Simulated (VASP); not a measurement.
Computed with HSE06 screened hybrid, VASP's PBE PAW potentials (set 64) (plane waves; VASP).

The input files of a VASP run:

**POSCAR**
```
GaSi63
1
   10.9370747004     0.0000000000     0.0000000000
    0.0000000000    10.9370747004     0.0000000000
    0.0000000000     0.0000000000    10.9370747004
Si Ga
63 1
Direct
  0.4990335755   0.9994588832   0.9996408595
  0.6259334615   0.1251729781   0.1253070927
  0.7496601678   0.2497040543   0.9994911568
  0.8762958285   0.3756385715   0.1251814669
  0.7497183130   0.9994455539   0.2497868330
  0.8764628021   0.1249695993   0.3756361898
  0.9995358961   0.9994732546   0.9995598145
  0.1256859854   0.1257260433   0.1256992764
  0.2497327855   0.2497807889   0.0000304104
  0.3760013188   0.3757753897   0.1262972994
  0.4997419411   0.4995801505   0.9995428588
  0.6251098512   0.6251273497   0.1260103572
  0.7492030320   0.7492588415   0.9998573001
  0.8755103213   0.8754622551   0.1256483396
  0.2497480404   0.0001608609   0.2498647961
  0.3759496466   0.1262956351   0.3760281841
  0.5005282155   0.2490220666   0.2491462202
  0.6290441873   0.3739705201   0.3740293581
  0.7503234366   0.4983324547   0.2485563778
  0.8752205943   0.6250179847   0.3753841613
  0.4996832320   0.9994682310   0.4997360200
  0.6249959831   0.1261553185   0.6250524632
  0.7503955547   0.2484137473   0.4981221180
  0.8750878931   0.3751984961   0.6250280387
  0.7490708560   0.0000540256   0.7492217261
  0.8755072408   0.1255523112   0.8755687389
  0.9992701078   0.4992176749   0.9997136390
  0.1253239453   0.6258285345   0.1255242422
  0.2497111000   0.7496897343   0.9996717155
  0.3755826128   0.8764909270   0.1252607532
  0.9999765241   0.2497344325   0.2497687747
  0.1262116493   0.3757464063   0.3760097027
  0.2493019025   0.5003180172   0.2493353595
  0.3740067892   0.6292062370   0.3742279926
  0.4983279033   0.7504067012   0.2485320623
  0.6251122384   0.8752312492   0.3753021543
  0.9992632514   0.9993706214   0.4991595790
  0.1249879518   0.1250820286   0.6259913690
  0.2489281030   0.2489203493   0.5005699643
  0.3734223139   0.3737772549   0.6295833802
  0.6288204270   0.6292933618   0.6291672489
  0.7497798016   0.7498116517   0.4996990182
  0.8760465389   0.8762834714   0.6261416321
  0.2496435440   0.9995067072   0.7497627361
  0.3755448761   0.1249185104   0.8766098141
  0.4980203931   0.2483456658   0.7505081826
  0.6249846911   0.3751304271   0.8751654632
  0.7496011666   0.4996786391   0.7496945824
  0.8761050133   0.6259478506   0.8762030663
  0.9994526367   0.7496754250   0.2498670111
  0.1249386284   0.8766011010   0.3756762714
  0.9995043193   0.4995872900   0.4997542282
  0.1259284289   0.6251536499   0.6251571596
  0.2483499629   0.7505553435   0.4983322197
  0.3751493542   0.8753238734   0.6251639103
  0.9993669719   0.2497598216   0.7497236742
  0.1246925505   0.3756318111   0.8767332501
  0.2480941004   0.4983134586   0.7507643652
  0.3751710208   0.6250531955   0.8754796811
  0.4995043777   0.7499545955   0.7500276087
  0.6259926866   0.8764283310   0.8763948027
  0.9997756441   0.7492197150   0.7492227324
  0.1255619646   0.8754180852   0.8755665528
  0.4972043480   0.4972364851   0.4978126428
```

### INCAR
```
SYSTEM = GaSi63
PREC = Normal
ENCUT = 400
EDIFF = 1E-5
NELM = 50
ALGO = Normal
LREAL = Auto
LASPH = .TRUE.
ISMEAR = 0
SIGMA = 0.05
GGA = PE
LMAXMIX = 4
LWAVE = .FALSE.
LCHARG = .FALSE.
NELMIN = 4
ISYM = 0
NELECT = 254.0
HFSCREEN = 0.2
AEXX = 0.25
LHFCALC = .TRUE.
PRECFOCK = Fast
ISIF = 0
```

**KPOINTS**
```
Automatic mesh
0
Gamma
1 1 1
0 0 0
```

POTCAR, in this order: Si Ga (PBE.64 set). Program: vasp_gam. Read from the step before: WAVECAR.

Output

### OUTCAR
```
 ion  position               nearest neighbor table
   1  0.499  0.999  1.000-  45 2.35  30 2.35  61 2.36   2 2.39
   2  0.626  0.125  0.125-  17 2.36   5 2.36   3 2.36   1 2.39
   3  0.750  0.250  0.999-  26 2.36   2 2.36  47 2.36   4 2.39
   4  0.876  0.376  0.125-  27 2.35  19 2.35  31 2.36   3 2.39
   5  0.750  0.999  0.250-  14 2.36   2 2.36  36 2.36   6 2.39
   6  0.876  0.125  0.376-  37 2.35  23 2.35  31 2.36   5 2.39
   7  1.000  0.999  1.000-  63 2.36  26 2.36  14 2.36   8 2.39
   8  0.126  0.126  0.126-   9 2.36  31 2.36  15 2.36   7 2.39
   9  0.250  0.250  0.000-   8 2.36  45 2.36  57 2.36  10 2.39
  10  0.376  0.376  0.126-  17 2.36  33 2.36  11 2.36   9 2.39
  11  0.500  0.500  1.000-  47 2.36  59 2.36  10 2.36  12 2.38
  12  0.625  0.625  0.126-  13 2.36  19 2.37  35 2.37  11 2.38
  13  0.749  0.749  1.000-  61 2.36  49 2.36  12 2.36  14 2.39
  14  0.876  0.875  0.126-   5 2.36  50 2.36   7 2.36  13 2.39
  15  0.250  0.000  0.250-   8 2.36  30 2.36  51 2.36  16 2.39
  16  0.376  0.126  0.376-  17 2.36  39 2.36  21 2.36  15 2.39
  17  0.501  0.249  0.249-   2 2.36  10 2.36  16 2.36  18 2.39
  18  0.629  0.374  0.374-  23 2.34  19 2.34  17 2.39  64 2.39
  19  0.750  0.498  0.249-  18 2.34   4 2.35  12 2.37  20 2.39
  20  0.875  0.625  0.375-  52 2.36  50 2.36  42 2.37  19 2.39
  21  0.500  0.999  0.500-  36 2.36  55 2.36  16 2.36  22 2.38
  22  0.625  0.126  0.625-  25 2.36  23 2.37  46 2.37  21 2.38
  23  0.750  0.248  0.498-  18 2.34   6 2.35  22 2.37  24 2.39
  24  0.875  0.375  0.625-  52 2.36  56 2.36  48 2.37  23 2.39
...
```

File OSZICAR:
```
       N       E                     dE             d eps       ncg     rms          rms(c)
DAV:   1    -0.398580030343E+03   -0.39858E+03   -0.12695E+01   320   0.819E+00    0.194E+01
DAV:   2    -0.398671551172E+03   -0.91521E-01   -0.28849E-01   360   0.119E+00    0.127E+01
DAV:   3    -0.398658086438E+03    0.13465E-01   -0.11616E-02   352   0.207E-01    0.751E+00
DAV:   4    -0.398651931334E+03    0.61551E-02   -0.21237E-03   344   0.944E-02    0.433E+00
DAV:   5    -0.398649788640E+03    0.21427E-02   -0.64816E-04   368   0.527E-02    0.247E+00
DAV:   6    -0.398649053660E+03    0.73498E-03   -0.21168E-04   344   0.306E-02    0.141E+00
DAV:   7    -0.398648813215E+03    0.24044E-03   -0.76197E-05   336   0.182E-02    0.803E-01
DAV:   8    -0.398648735880E+03    0.77335E-04   -0.26071E-05   208   0.109E-02    0.461E-01
DAV:   9    -0.398648714627E+03    0.21254E-04   -0.11902E-05   192   0.758E-03    0.260E-01
DAV:  10    -0.398648710501E+03    0.41262E-05   -0.43349E-06   176   0.462E-03
   1 F= -.39864871E+03 E0= -.39864871E+03  d E =-.304115E-07
```

**OUTCAR**
```
------------------------ aborting loop because EDIFF is reached ----------------------------------------
  volume of cell :     1308.29
      direct lattice vectors                 reciprocal lattice vectors
    10.937074700  0.000000000  0.000000000     0.091432127  0.000000000  0.000000000
     0.000000000 10.937074700  0.000000000     0.000000000  0.091432127  0.000000000
     0.000000000  0.000000000 10.937074700     0.000000000  0.000000000  0.091432127
 POSITION                                       TOTAL-FORCE (eV/Angst)
 -----------------------------------------------------------------------------------
      5.45797     10.93116     10.93315        -0.031728     -0.016233     -0.014136
      6.84588      1.36903      1.37049         0.027082      0.028948      0.020242
      8.19909      2.73103     10.93151        -0.010551     -0.009951     -0.010584
      9.58411      4.10839      1.36912         0.015960      0.020833      0.011308
      8.19973     10.93101      2.73194        -0.011679     -0.013357     -0.015017
      9.58594      1.36680      4.10836         0.010941      0.014566      0.014059
     10.93200     10.93131     10.93226        -0.010160     -0.010138     -0.008572
      1.37464      1.37508      1.37478         0.014201      0.014855      0.015253
      2.73135      2.73187      0.00033        -0.016285     -0.011410     -0.004454
      4.11235      4.10988      1.38132         0.010327      0.018928      0.013912
      5.46571      5.46395     10.93207        -0.010076     -0.004256     -0.008767
      6.83687      6.83706      1.37818         0.007006      0.009406      0.001612
      8.19409      8.19470     10.93551        -0.018381     -0.019370     -0.017643
      9.57552      9.57500      1.37423         0.013282      0.012255      0.007451
      2.73151      0.00176      2.73279        -0.014729     -0.014165     -0.012017
      4.11179      1.38130      4.11265         0.010194      0.010752      0.011751
      5.47431      2.72357      2.72493        -0.045065     -0.010247     -0.010390
      6.87990      4.09014      4.09079         0.002725      0.081805      0.083495
      8.20634      5.45030      2.71848        -0.014621     -0.011428     -0.011387
      9.57235      6.83587      4.10560         0.020874      0.012899      0.006656
      5.46507     10.93126      5.46565        -0.008627     -0.009034     -0.008552
      6.83563      1.37977      6.83625         0.008171     -0.001756      0.010765
      8.20713      2.71692      5.44800        -0.016403     -0.013153     -0.001382
      9.57090      4.10357      6.83598         0.021992      0.012180      0.012703
      8.19264      0.00059      8.19429        -0.016010     -0.024482     -0.014275
      9.57549      1.37318      9.57616         0.007832      0.012704      0.011711
     10.92909      5.45998     10.93394        -0.012098     -0.036624     -0.018692
      1.37068      6.84473      1.37287         0.018869      0.030721      0.014894
      2.73111      8.19941     10.93348        -0.012598     -0.011832     -0.010058
      4.10778      9.58625      1.36999         0.017863      0.011927      0.010353
     10.93682      2.73136      2.73174        -0.008019     -0.011708     -0.012475
      1.38039      4.10957      4.11245         0.016943      0.020876      0.010510
      2.72663      5.47202      2.72700        -0.016414     -0.040682     -0.011612
      4.09054      6.88168      4.09296         0.073914      0.008313      0.072568
      5.45025      8.20725      2.71821        -0.016738     -0.018877     -0.010585
      6.83690      9.57247      4.10471         0.005167      0.020203      0.004787
     10.92902     10.93019      5.45935        -0.011718     -0.014685     -0.024680
      1.36700      1.36803      6.84651         0.029698      0.032663      0.028111
      2.72255      2.72246      5.47477        -0.009717     -0.010702     -0.040245
      4.08415      4.08803      6.88580         0.089228      0.088447     -0.002728
      6.87746      6.88263      6.88125         0.046365      0.034882      0.043989
      8.20040      8.20075      5.46525        -0.047189     -0.046168     -0.042875
      9.58139      9.58398      6.84816         0.014939      0.013437      0.038892
      2.73037     10.93168      8.20021        -0.013346     -0.017572     -0.008275
      4.10736      1.36624      9.58755         0.015880      0.014202      0.010755
      5.44689      2.71618      8.20836        -0.004816     -0.017164     -0.011308
      6.83550      4.10283      9.57175         0.011502      0.013542      0.021505
      8.19844      5.46502      8.19947        -0.037123     -0.051736     -0.037082
      9.58203      6.84604      9.58310         0.017314      0.042243      0.016389
     10.93109      8.19926      2.73281        -0.007778     -0.012860     -0.013176
      1.36646      9.58745      4.10880         0.013946      0.006727      0.017523
     10.93165      5.46402      5.46585        -0.010139     -0.004779     -0.007098
      1.37729      6.83735      6.83739         0.001295      0.008377      0.008535
      2.71622      8.20888      5.45030        -0.010721     -0.020632     -0.008883
      4.10304      9.57348      6.83746         0.010416      0.016710      0.008406
     10.93015      2.73164      8.19978        -0.013677     -0.012910     -0.008804
      1.36377      4.10831      9.58890         0.017097      0.018467      0.008904
      2.71342      5.45009      8.21117        -0.013589     -0.009078     -0.017617
      4.10327      6.83625      9.57519         0.010147      0.009989      0.015611
      5.46312      8.20231      8.20311        -0.044496     -0.046676     -0.045122
      6.84653      9.58556      9.58520         0.033679      0.006759      0.007155
     10.93462      8.19427      8.19430        -0.020892     -0.017647     -0.012050
      1.37328      9.57451      9.57614         0.008246      0.013198      0.013306
      5.43796      5.43831      5.44461        -0.087714     -0.090502     -0.092570
 -----------------------------------------------------------------------------------
    total drift:                                0.074438      0.053228      0.073664
  FREE ENERGIE OF THE ION-ELECTRON SYSTEM (eV)
  ---------------------------------------------------
  free  energy   TOTEN  =      -398.6487105005 eV

  energy  without entropy=     -398.6487104701  energy(sigma->0) =     -398.64871049

  exchange ACFDT corr.  =         0.00000000  see jH, gK, PRB 81, 115126
```
(Selected blocks of OUTCAR.)

OUTCAR:
```
 val. band max:        5.2282911860   @ k =   0.0000   0.0000   0.0000

 cond. band min:       5.6118091422   @ k =   0.0000   0.0000   0.0000


 Fermi energy:         5.4217854741

 k-point     1 :       0.0000    0.0000    0.0000
  band No.  band energies     occupation
      1      -7.9166      2.00000
      2      -6.7738      2.00000
      3      -6.7728      2.00000
      4      -6.7614      2.00000
      5      -6.7440      2.00000
      6      -6.7427      2.00000
      7      -6.6157      2.00000
      8      -5.7341      2.00000
      9      -5.7332      2.00000
     10      -5.7201      2.00000
     11      -5.7186      2.00000
     12      -5.7153      2.00000
     13      -5.7053      2.00000
     14      -5.6997      2.00000
     15      -5.6990      2.00000
     16      -5.6931      2.00000
     17      -5.6663      2.00000
     18      -5.6658      2.00000
     19      -5.5542      2.00000
     20      -5.4028      2.00000
     21      -5.3716      2.00000
     22      -5.3707      2.00000
     23      -5.0190      2.00000
     24      -3.4227      2.00000
     25      -3.4222      2.00000
     26      -3.4167      2.00000
     27      -3.3652      2.00000
     28      -3.3650      2.00000
     29      -3.3561      2.00000
     30      -3.2622      2.00000
     31      -3.2616      2.00000
     32      -3.2609      2.00000
     33      -3.2361      2.00000
     34      -3.2349      2.00000
     35      -3.2122      2.00000
     36      -3.2116      2.00000
     37      -3.1848      2.00000
     38      -3.1558      2.00000
     39      -3.1102      2.00000
     40      -3.1099      2.00000
     41      -2.6715      2.00000
     42      -2.3875      2.00000
     43      -2.3866      2.00000
     44      -2.3358      2.00000
     45      -2.2245      2.00000
     46      -0.8494      2.00000
     47      -0.8492      2.00000
     48      -0.8321      2.00000
     49      -0.8090      2.00000
     50      -0.8087      2.00000
     51      -0.7965      2.00000
...
```

The cell is charged, with a uniform compensating background. The supercell is sampled at Γ alone, which is coarse: total energies, pressure and levels can be off, energies of defects by several tenths of an eV.

The cell is a supercell with a defect, built from Si (diamond): Ga_Si, charge +1. Gallium is an acceptor with one valence electron fewer than silicon, so this charge leaves two holes at the top of the valence band. The level printed as the conduction band minimum is that emptied valence level, not silicon's conduction band, and its distance from the highest filled level is no band gap. The cell's shape comes from a PBE relaxation. The run is not spin-polarised, so no state with unpaired spins was tried.
